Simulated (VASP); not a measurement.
VASP runs on GaN (zinc blende) share one base input (PBE GGA, plane waves, VASP's PBE PAW potentials (set 64)) and change the settings named in each case.

### INCAR
```
! general
SYSTEM  = GaN
PREC    = Accurate
ENCUT   = 520
LREAL   = F
LASPH   = T

! electronic loop
EDIFF   = 1E-6
NELM    = 100
ALGO    = Normal
LMAXMIX = 4

! smearing
ISMEAR  = 0
SIGMA   = 0.05

! functional
GGA     = PE

! ions
ISIF    = 2

! output
LWAVE   = F
LCHARG  = F
```

**KPOINTS**
```
kpoints
0
gamma
 9 9 9
```

POSCAR:
```
GaN
1
    0.0000000000     2.3052000000     2.3052000000
    2.3052000000     0.0000000000     2.3052000000
    2.3052000000     2.3052000000     0.0000000000
Ga N
1 1
Direct
  0.0000000000   0.0000000000   0.0000000000
  0.2500000000   0.2500000000   0.2500000000
```

POTCAR, in this order: Ga_d N (PBE.64 set). Program: vasp_std.

```json
[
 {"change": "base run", "E(σ→0) (eV/atom)": "-6.0673", "pressure (GPa)": "-6.23"},
 {"change": "ENCUT = 800, POTCAR Ga_h N (PBE.64 set)", "E(σ→0) (eV/atom)": "-6.0745", "pressure (GPa)": "___"},
 {"change": "ENCUT = 800, POTCAR Ga_d N_h (PBE.64 set)", "E(σ→0) (eV/atom)": "-6.0705", "pressure (GPa)": "___"},
 {"change": "POTCAR Ga N (PBE.64 set)", "E(σ→0) (eV/atom)": "-6.0772", "pressure (GPa)": "-2.61"},
 {"change": "POTCAR Ga_d N_s (PBE.64 set)", "E(σ→0) (eV/atom)": "-6.0709", "pressure (GPa)": "-6.12"},
 {"change": "ENCUT = 800", "E(σ→0) (eV/atom)": "-6.0707", "pressure (GPa)": "-6.23"}
]
```

Task: Complete the blanks.

Result: 
- ENCUT = 800, POTCAR Ga_d N_h (PBE.64 set), pressure (GPa): -7.32
- ENCUT = 800, POTCAR Ga_h N (PBE.64 set), pressure (GPa): -6.17

Energies of different potentials or functionals have different zeros.

Left out are runs that ran out of time, are held back, or changed the cell or the kind of run, fixed moments of cells without a moment, rows past the twelfth, gaps on odd meshes, pressures of charged cells and columns that move by less than the noise.

The compound is GaN in the zinc blende structure, a metastable form; wurtzite is the usual one. The cell was not relaxed at this level.
